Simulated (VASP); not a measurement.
# Al6HC in VASP: further runs

The runs below take Al6HC through single point, with PBE+D3(BJ).

Program: VASP 6.6.1. These are calculated values, not measurements. Logs are shortened: lines on timing, memory, paths and dates and some standing lists are left out, and cuts for length are marked.

## (1) The structure

The cell holds a slab with vacuum, 16 atoms: a = 5.728 Å, b = 5.728 Å, c = 19.677 Å, α = 90.00°, β = 90.00°, γ = 60.00°.

The cell was built by a generator and needn't be a form met in nature.

## (2) Single point, PBE+D3(BJ)

File INCAR:

```
SYSTEM = Al6HC
PREC = Accurate
ENCUT = 520
EDIFF = 1E-6
ISMEAR = -1
SIGMA = 0.15
LREAL = Auto
LASPH = .True.
NELM = 60
ALGO = Fast
ISIF = 2
LWAVE = .False.
LCHARG = .True.
GGA = PE
IVDW = 12
LELF = .True.
LVHAR = .True.
NBANDS = 37
```

File KPOINTS:

```
regular mesh
0
Gamma
  2 2 1
  0 0 0
```

File POSCAR:

```
Al6HC
1.0
    5.7275650000      0.0000000000      0.0000000000
    2.8637820000      4.9602170000      0.0000000000
    0.0000000000      0.0000000000     19.6765370000
Al C H
12 2 2
Direct
    0.1666684945      0.1666660955      0.0508219510
    0.6666715499      0.1666660955      0.0508219510
    0.1666709227      0.6666643818      0.0508219510
    0.6666739781      0.6666643818      0.0508219510
   -0.1661464320      0.3336547574      0.1696335082
    0.3324901099      0.3335942762      0.1696131794
   -0.1663860708      0.8327055046      0.1698164672
    0.3333138548      0.8334514397      0.1696538370
    0.0002919381      0.0004636894      0.2884145721
    0.4993320241      0.0005040102      0.2883027638
    0.0006146195      0.4988088223      0.2884603119
    0.5001493074      0.4996757198      0.2885873668
    0.2102493424      0.1681982865      0.4458203189
    0.0701443514      0.4309488879      0.4456881818
    0.2870953386      0.0238296026      0.4873266063
   -0.0020364884      0.5658825007      0.4889834019
```

Potentials or basis: VASP PAW PBE potentials, release 64 (Al, C, H).

On the command line:

```console
$ cat potpaw_PBE.64/Al/POTCAR potpaw_PBE.64/C/POTCAR potpaw_PBE.64/H/POTCAR > POTCAR
$ mpirun -np 1 vasp_std > vasp.out
```

OUTCAR:

```text
SYSTEM = Al6HC
   PREC = Accurate
   ENCUT = 520
   EDIFF = 1E-6
   ISMEAR = -1
   LREAL = Auto
   LASPH = .True.
   NELM = 60
   ISIF = 2
   GGA = PE
   IVDW = 12
 IVDW          = 12

 ion  position               nearest neighbor table
   1  0.167  0.167  0.051-   6 2.86   5 2.86   8 2.86   4 2.86   2 2.86   3 2.86   3 2.86   2 2.86
                             4 2.86
   2  0.667  0.167  0.051-   1 2.86   3 2.86   4 2.86   4 2.86   3 2.86   1 2.86   6 2.87   5 2.87
                             7 2.87
   3  0.167  0.667  0.051-   6 2.86   4 2.86   2 2.86   1 2.86   1 2.86   2 2.86   4 2.86   8 2.86
                             7 2.87
   4  0.667  0.667  0.051-   5 2.86   1 2.86   3 2.86   2 2.86   2 2.86   3 2.86   8 2.86   1 2.86
                             7 2.87
   5  0.834  0.334  0.170-   6 2.86   7 2.86  11 2.86   1 2.86   4 2.86   9 2.86   8 2.86   8 2.86
                             2 2.87  12 2.87   7 2.87   6 2.87
   6  0.332  0.334  0.170-   5 2.86   7 2.86  11 2.86  10 2.86   1 2.86   8 2.86   3 2.86   8 2.87
                             2 2.87  12 2.87   7 2.87   5 2.87
   7  0.834  0.833  0.170-   5 2.86   6 2.86  10 2.86  11 2.86   9 2.86   8 2.86   8 2.86   4 2.87
                             3 2.87   2 2.87   6 2.87   5 2.87
   8  0.333  0.833  0.170-  10 2.86   9 2.86   6 2.86   5 2.86   7 2.86   1 2.86   4 2.86   3 2.86
                             7 2.86   5 2.86   6 2.87  12 2.87
   9  0.000  0.000  0.288-  11 2.86  10 2.86   8 2.86  12 2.86   5 2.86   7 2.86  12 2.87  10 2.87
                            11 2.87
  10  0.499  0.001  0.288-  11 2.86   9 2.86   8 2.86   6 2.86   7 2.86  12 2.86  12 2.87   9 2.87
                            11 2.87
  11  0.001  0.499  0.288-   9 2.86  10 2.86   5 2.86   6 2.86   7 2.86  12 2.86  12 2.86  10 2.87
                             9 2.87
  12  0.500  0.500  0.289-  10 2.86   9 2.86  11 2.86  11 2.86   9 2.87  10 2.87   8 2.87   5 2.87
                             6 2.87
  13  0.210  0.168  0.446-  15 1.09  14 1.30
  14  0.070  0.431  0.446-  16 1.08  13 1.30
  15  0.287  0.024  0.487-  13 1.09
  16  0.998  0.566  0.489-  14 1.08

  LATTYP: Found a hexagonal cell.
 ALAT       =     5.7275649303
 C/A-ratio  =     3.4354105522

  Lattice vectors:

 A1 = (  -2.8637820000,  -4.9602170000,   0.0000000000)
 A2 = (   5.7275650000,   0.0000000000,   0.0000000000)
 A3 = (   0.0000000000,   0.0000000000,  19.6765370000)

Analysis of symmetry for initial positions (statically):
=====================================================================
 Subroutine PRICEL returns:
 Original cell was already a primitive cell.

 Routine SETGRP: Setting up the symmetry group for a
 hexagonal supercell.

 Subroutine GETGRP returns: Found  1 space group operations
 (whereof  1 operations were pure point group operations)
 out of a pool of 24 trial point group operations.

The static configuration has the point symmetry C_1 .

Analysis of symmetry for dynamics (positions and initial velocities):
=====================================================================
 Subroutine PRICEL returns:
 Original cell was already a primitive cell.

 Routine SETGRP: Setting up the symmetry group for a
 hexagonal supercell.

 Subroutine GETGRP returns: Found  1 space group operations
 (whereof  1 operations were pure point group operations)
 out of a pool of 24 trial point group operations.

The dynamic configuration has the point symmetry C_1 .

 Subroutine INISYM returns: Found  1 space group operations
 (whereof  1 operations are pure point group operations),
 and found     1 'primitive' translations

----------------------------------------------------------------------------------------

                                     Primitive cell

  volume of cell :     559.0097

  direct lattice vectors                    reciprocal lattice vectors
     5.727565000  0.000000000  0.000000000     0.174594265 -0.100802024  0.000000000
     2.863782000  4.960217000  0.000000000     0.000000000  0.201604083  0.000000000
     0.000000000  0.000000000 19.676537000     0.000000000  0.000000000  0.050821951

  length of vectors
     5.727565000  5.727564930 19.676537000     0.201604081  0.201604083  0.050821951

  position of ions in fractional coordinates (direct lattice)
     0.166668495  0.166666095  0.050821951
     0.666671550  0.166666095  0.050821951
     0.166670923  0.666664382  0.050821951
     0.666673978  0.666664382  0.050821951
     0.833853568  0.333654757  0.169633508
     0.332490110  0.333594276  0.169613179
[... 8 lines left out ...]
     0.287095339  0.023829603  0.487326606
     0.997963512  0.565882501  0.488983402

  ion indices of the primitive-cell ions
   primitive index   ion index
                 1           1
                 2           2
                 3           3
                 4           4
                 5           5
                 6           6
[... 8 lines left out ...]
                15          15
                16          16

----------------------------------------------------------------------------------------

 KPOINTS: regular mesh

Automatic generation of k-mesh.
 Grid dimensions read from file:
 generate k-points for:    2    2    1

 Generating k-lattice:

  Cartesian coordinates                     Fractional coordinates (reciprocal lattice)
     0.087297132 -0.050401012  0.000000000     0.500000000  0.000000000  0.000000000
     0.000000000  0.100802042  0.000000000     0.000000000  0.500000000  0.000000000
     0.000000000  0.000000000  0.050821951     0.000000000  0.000000000  1.000000000

  Length of vectors
     0.100802040  0.100802042  0.050821951

  Shift w.r.t. Gamma in fractional coordinates (k-lattice)
     0.000000000  0.000000000  0.000000000

 Subroutine IBZKPT returns following result:
 ===========================================

 Found      4 irreducible k-points:

 Following reciprocal coordinates:
            Coordinates               Weight
  0.000000  0.000000  0.000000      1.000000
  0.500000 -0.000000  0.000000      1.000000
  0.500000  0.500000  0.000000      1.000000
  0.000000  0.500000  0.000000      1.000000
   k-points           NKPTS =      4   k-points in BZ     NKDIM =      4   number of bands    NBANDS=     37
   number of dos      NEDOS =    301   number of ions     NIONS =     16
   total plane-waves  NPLWV = 345600
   dimension x,y,z NGX =    48 NGY =   48 NGZ =  150
   dimension x,y,z NGXF=    96 NGYF=   96 NGZF=  300
   ions per type =              12   2   2
   NGX,Y,Z   is equivalent  to a cutoff of  13.93, 13.93, 12.67 a.u.
   NGXF,Y,Z  is equivalent  to a cutoff of  27.86, 27.86, 25.35 a.u.
 SYSTEM =  Al6HC
   PREC   = accura    normal or accurate (medium, high low for compatibility)
   ISTART =      0    job   : 0-new  1-cont  2-samecut
   ICHARG =      2    charge: 1-file 2-atom 10-const
   ISPIN  =      1    spin polarized calculation?
   LNONCOLLINEAR =      F non collinear calculations
   LSORBIT =      F    spin-orbit coupling
   LASPH  =      T    aspherical Exc in radial PAW
   ENCUT  =  520.0 eV  38.22 Ry    6.18 a.u.  10.65 10.65 36.59*2*pi/ulx,y,z
   NELM   =     60;   NELMIN=  2; NELMDL= -5     # of ELM steps
   EDIFF  = 0.1E-05   stopping-criterion for ELM
   LREAL  =      T    real-space projection
   EDIFFG = 0.1E-04   stopping-criterion for IOM
   NSW    =      0    number of steps for IOM
   IBRION =     -1    ionic relax: 0-MD 1-quasi-New 2-CG
   NFREE  =      0    steps in history (QN), initial steepest desc. (CG)
   ISIF   =      2    stress and relaxation
   ISYM   =      2    0-nonsym 1-usesym 2-fastsym
   POTIM  = 0.5000    time-step for ionic-motion
   TEBEG  =    0.0;   TEEND  =   0.0 temperature during run
   PSTRESS=    0.0 pullay stress
   NELECT =      46.0000    total number of electrons
   NUPDOWN=      -1.0000    fix difference up-down
   EMIN   =  10.00;   EMAX   =-10.00  energy-range for DOS
   EFERMI =   0.00;   METHOD = LEGACY
   ISMEAR =    -1;   SIGMA  =   0.15  broadening in eV -4-tet -1-fermi 0-gaus
   EFERMI_NEDOS =   21; number of points for ismear=-14 and -15
   IALGO  =     68    algorithm
   IMIX   =      4    mixing-type and parameters
     AMIX     =   0.40;   BMIX     =  1.00
     AMIX_MAG =   1.60;   BMIX_MAG =  1.00
  volume/ion in A,a.u.               =      34.94       235.77
  Fermi-wavevector in a.u.,A,eV,Ry     =   0.712067  1.345612  6.898694  0.507040
  Thomas-Fermi vector in A             =   1.799345
   LORBIT       =      0    0 simple, 1 ext, 2 COOP (PROOUT), +10 PAW based schemes
   GGA     = PE    functional components
   LHFCALC =     F    Hartree Fock is set to
   AEXX    =    0.0000 exact exchange contribution
   IVDW    =    12    specifies the selected vdW correction
   LEPSILON=     F    determine dielectric tensor
   LRPA    =     F    only Hartree local field effects (RPA)
 non-spin polarized calculation
 RMM-DIIS sequential band-by-band and
  energy-cutoff  :      520.00
  volume of cell :      559.01
 maximum number of plane-waves:     15064
 NGX is ok and might be reduce to    48
   NGX = 21   NGY = 21   NGZ = 73

 number of electron      46.0000000 magnetization

 Free energy of the ion-electron system (eV)
  ---------------------------------------------------
  ext. energy  EPLUGINS =         0.00000000
  ---------------------------------------------------
  free energy    TOTEN  =       -62.55723651 eV

  energy without entropy =      -61.81597787  energy(sigma->0) =      -62.18660719

 E-fermi :   0.5960     XC(G=0):  -5.2238

 val. band max:        0.5408710806   @ k =   0.0000   0.0000   0.0000
 cond. band min:       0.9769819922   @ k =   0.5000   0.5000   0.0000
 fundamental gap:      0.4361109116
 Fermi energy:         0.5960238168

 k-point     1 :       0.0000    0.0000    0.0000
  band No.  band energies     occupation
      1     -13.5850      2.00000
      2      -9.7453      2.00000
      3      -8.5353      2.00000
      4      -8.2168      2.00000
      5      -6.5376      2.00000
      6      -5.4883      2.00000
[... 27 lines left out ...]
     34       3.3374      0.00000
     35       3.6297      0.00000
[... 82 lines left out ...]
      4      -8.2461      2.00000
      5      -6.7751      2.00000
      6      -6.7238      2.00000
[... 27 lines left out ...]
     34       3.4861      0.00000
     35       4.1772      0.00000
 [bands above 35 left out]

------------------------ aborting loop because EDIFF is reached ----------------------------------------

 Edisp (eV)   -2.98001

 E8    (eV) :    -1.3507

  FORCE on cell =-STRESS in cart. coord.  units (eV):
  Direction    XX          YY          ZZ          XY          YZ          ZX
  --------------------------------------------------------------------------------------
  -------------------------------------------------------------------------------------
  Total      -6.96473   -11.21157    -3.06756     0.14593     0.17208     0.02483
  in kB     -19.96161   -32.13346    -8.79192     0.41824     0.49321     0.07118
  external pressure =      -20.30 kB  Pullay stress =        0.00 kB

 VOLUME and BASIS-vectors are now :
 -----------------------------------------------------------------------------
  energy-cutoff  :      520.00
  volume of cell :      559.01
      direct lattice vectors                 reciprocal lattice vectors
     5.727565000  0.000000000  0.000000000     0.174594265 -0.100802024  0.000000000
     2.863782000  4.960217000  0.000000000     0.000000000  0.201604083  0.000000000
     0.000000000  0.000000000 19.676537000     0.000000000  0.000000000  0.050821951

 POSITION                                       TOTAL-FORCE (eV/Angst)
 -----------------------------------------------------------------------------------
      1.43190      0.82670      1.00000        -0.014005     -0.042637      0.000337
      4.29570      0.82670      1.00000         0.010837     -0.034887      0.000215
      2.86380      3.30680      1.00000         0.040091      0.033799      0.006466
      5.72760      3.30680      1.00000        -0.038642      0.019681     -0.005554
      5.73146      1.65500      3.33780         0.004985      0.005372     -0.019127
      2.85970      1.65470      3.33740        -0.007986      0.000197     -0.030618
[... 8 lines left out ...]
      1.71260      0.11820      9.58890         0.023922     -0.785369     -0.658985
      7.33646      2.80690      9.62150        -0.032846      0.905940     -0.513031
 -----------------------------------------------------------------------------------
    total drift:                                0.002709      0.003799     -0.003302

  FREE ENERGIE OF THE ION-ELECTRON SYSTEM (eV)
  ---------------------------------------------------
  free  energy   TOTEN  =       -65.5372511331 eV

  energy  without entropy=      -64.7959924931  energy(sigma->0) =      -65.16662181
```

Run time: 5.1 min. Hardware: 1 thread of Intel Xeon Platinum 8259CL at 2.50GHz (Skylake/Cascade Lake), shared host; peak memory 0.67 GiB.

Results:

```yaml
Free_energy: -65.5373 eV
Largest_force: 4.820 eV/Å
Band_gap_on_the_k_mesh: none (metal or under the smearing width)
Dispersion_energy_per_atom: -0.186 eV
```

Forces on the atoms (eV/Å):
```
Al  -0.014 -0.043  0.000
Al   0.011 -0.035  0.000
Al   0.040  0.034  0.006
Al  -0.039  0.020 -0.006
Al   0.005  0.005 -0.019
Al  -0.008  0.000 -0.031
Al   0.000 -0.005 -0.018
Al   0.001 -0.001 -0.021
Al   0.045  0.012  0.114
Al  -0.067  0.000  0.220
Al   0.003  0.041  0.429
Al   0.011 -0.005  0.044
C   -0.137  4.673  0.381
C    0.156 -4.817  0.071
H    0.024 -0.785 -0.659
H   -0.033  0.906 -0.513
```

Levels at points of the mesh, in eV from the Fermi level:
| k point | band 21 | band 22 | band 23 | band 24 | band 25 | band 26 |
| --- | --- | --- | --- | --- | --- | --- |
| (0.00, 0.00, 0.00) | -2.18 | -0.51 | -0.33 | -0.29 | -0.14 | -0.08 |
| (0.50, 0.00, 0.00) | -0.27 | -0.14 | -0.08 | 0.39 | 0.97 | 1.03 |
| (0.50, 0.50, 0.00) | -0.27 | -0.14 | -0.08 | 0.38 | 0.97 | 1.03 |
| (0.00, 0.50, 0.00) | -0.27 | -0.09 | -0.07 | 0.44 | 0.98 | 0.99 |

Caveat: the k mesh is coarse (spacing up to 0.63 Å⁻¹), so the values aren't converged.

## (3) Single point, PBE+D3(BJ)

File INCAR:

```
ALGO = Normal ; EDIFF = 1E-6
ENCUT = 520 ; GGA = PE
ISIF = 2 ; ISMEAR = -1
IVDW = 12 ; LASPH = True
LCHARG = False ; LREAL = Auto
LWAVE = False ; NBANDS = 37
NELM = 100 ; PREC = Accurate
SIGMA = 0.15
```

File KPOINTS:

```
k-points
0
Gamma
  2 2 1
```

File POSCAR:

```
Al6HC
1.0
    5.7275650000      0.0000000000      0.0000000000
    2.8637820000      4.9602170000      0.0000000000
    0.0000000000      0.0000000000     19.6765370000
Al C H
12 2 2
Direct
    0.1666684945      0.1666660955      0.0508219510
    0.6666715499      0.1666660955      0.0508219510
    0.1666709227      0.6666643818      0.0508219510
    0.6666739781      0.6666643818      0.0508219510
   -0.1658113299      0.3354288734      0.1700553304
    0.3303316027      0.3342797301      0.1701112345
   -0.1659470262      0.8312337948      0.1704161662
    0.3342979023      0.8327055046      0.1696640013
   -0.0006224137     -0.0002217645      0.2865798997
    0.5042857326     -0.0029434196      0.2855228031
   -0.0003564011      0.4970145459      0.2887906546
    0.5024676504      0.4989499451      0.2881858734
    0.2440078861      0.1843467735      0.4057319639
    0.1238576888      0.4361704337      0.4047968400
    0.3022027822      0.0374378782      0.4513243362
    0.0873432921      0.5342709805      0.4591509166
```

Potentials or basis: VASP PAW PBE potentials, release 64 (Al, C, H).

On the command line:

```console
$ cat potpaw_PBE.64/Al/POTCAR potpaw_PBE.64/C/POTCAR potpaw_PBE.64/H/POTCAR > POTCAR
$ mpirun -np 1 vasp_std > vasp.out
```

It took 3.8 min on 1 thread of Intel Xeon Platinum 8259CL at 2.50GHz (Skylake/Cascade Lake), shared host; peak memory 0.66 GiB.

Results (log left out):

```yaml
Free_energy: -66.0452 eV
Largest_force: 4.748 eV/Å
Band_gap_on_the_k_mesh: none (metal or under the smearing width)
Dispersion_energy_per_atom: -0.192 eV
```

Forces in eV/Å, atoms in the order of the input:
```
Al  -0.079 -0.157 -0.049
Al   0.067 -0.098 -0.003
Al   0.103  0.142 -0.002
Al  -0.085  0.061 -0.047
Al  -0.026  0.002 -0.031
Al   0.059  0.013  0.073
Al   0.017 -0.009 -0.129
Al   0.005 -0.054 -0.014
Al  -0.001  0.025  0.053
Al  -0.181 -0.056  0.763
Al   0.179  0.334  1.263
Al   0.081  0.008 -0.079
C   -0.100 -4.692  0.724
C   -0.040  3.753  1.242
H    0.168  0.616 -1.714
H   -0.167  0.111 -2.051
```

Levels at points of the mesh, in eV from the Fermi level:
```tsv
k point	band 20	band 21	band 22	band 23	band 24	band 25	band 26	band 27
(0.00, 0.00, 0.00)	-2.59	-1.79	-0.97	-0.35	-0.14	-0.09	-0.03	0.11
(0.50, 0.00, 0.00)	-0.47	-0.30	-0.25	-0.08	0.27	0.97	1.10	1.40
(0.50, 0.50, 0.00)	-0.42	-0.30	-0.21	-0.03	0.25	0.97	1.08	1.36
(0.00, 0.50, 0.00)	-0.36	-0.30	-0.10	-0.03	0.33	0.98	1.02	1.53
```

Caveat: the k mesh is coarse (spacing up to 0.63 Å⁻¹), so the values aren't converged; the standard files for N, O and F lose accuracy on very short bonds.

## (4) Single point, PBE+D3(BJ)

File INCAR:

```
SYSTEM = Al6HC
  ALGO = Normal
  EDIFF = 1E-6
  ENCUT = 520
  GGA = PE
  ISIF = 2
  ISMEAR = -1
  IVDW = 12
  LASPH = .True.
  LCHARG = .True.
  LELF = .True.
  LREAL = Auto
  LVHAR = .True.
  LWAVE = .False.
  NBANDS = 37
  NELM = 80
  PREC = Accurate
  SIGMA = 0.15
```

File KPOINTS:

```
k-points
0
Gamma
  2 2 1
  0 0 0
```

File POSCAR:

```
Al6HC
1.0
    5.7275650000      0.0000000000      0.0000000000
    2.8637820000      4.9602170000      0.0000000000
    0.0000000000      0.0000000000     19.6765370000
Al C H
12 2 2
Direct
    0.1666684945      0.1666660955      0.0508219510
    0.6666715499      0.1666660955      0.0508219510
    0.1666709227      0.6666643818      0.0508219510
    0.6666739781      0.6666643818      0.0508219510
   -0.1642943371      0.3353280713      0.1701264811
    0.3380170329      0.3326668974      0.1765656223
   -0.1676591615      0.8324232589      0.1689321652
    0.3400290399      0.8279476483      0.1705178101
   -0.0112327825      0.0027014947      0.2816450883
    0.5323566919     -0.0362484141      0.2860920090
   -0.0513381604      0.5466696316      0.2837897746
    0.5113603268      0.5031634705      0.2855278853
    0.2838461621      0.1773712723      0.3619031133
    0.1903318642      0.4286506014      0.3782118774
    0.3578217173      0.0358452060      0.4067433207
    0.1684511061      0.4270176083      0.4334299272
```

On the command line:

```console
$ cat potpaw_PBE.64/Al/POTCAR potpaw_PBE.64/C/POTCAR potpaw_PBE.64/H/POTCAR > POTCAR
$ mpirun -np 1 vasp_std > vasp.out
```

It took 3.9 min on 1 thread of Intel Xeon Platinum 8259CL at 2.50GHz (Skylake/Cascade Lake), shared host; peak memory 0.66 GiB.

Results (log left out):

* Free energy: -66.5774 eV
* Largest force: 4.797 eV/Å
* Band gap on the k mesh: none (metal or under the smearing width)
* Dispersion energy per atom: -0.197 eV

Forces on the atoms (eV/Å):
```
Al  -0.055 -0.137  0.151
Al   0.097 -0.059  0.157
Al   0.079  0.149  0.149
Al   0.009  0.039  0.122
Al   0.096 -0.153 -0.163
Al   0.015 -0.070  0.004
Al   0.094  0.189 -0.331
Al  -0.059  0.119  0.053
Al   0.229  0.191 -0.044
Al  -0.884  1.393 -0.269
Al   1.429 -1.330  1.055
Al  -0.561 -0.155  0.190
C    0.375 -4.744 -0.602
C   -0.645  3.090 -0.233
H   -0.518 -0.221 -0.582
H    0.297  1.700  0.343
```

Levels at points of the mesh, in eV from the Fermi level:
```
           k point  band 19  band 20  band 21  band 22  band 23  band 24  band 25  band 26  band 27  band 28
(0.00, 0.00, 0.00)    -2.89    -2.47    -1.53    -1.49    -0.78    -0.46    -0.10     0.41     0.47     1.25
(0.50, 0.00, 0.00)    -1.24    -0.54    -0.40    -0.23    -0.03     0.23     0.88     1.10     1.26     1.40
(0.50, 0.50, 0.00)    -0.94    -0.52    -0.43    -0.32     0.09     0.37     0.69     1.06     1.10     1.49
(0.00, 0.50, 0.00)    -0.92    -0.52    -0.39    -0.26    -0.07     0.20     0.82     0.96     1.09     1.48
```

Caveat: the k mesh is coarse (spacing up to 0.63 Å⁻¹), so the values aren't converged.
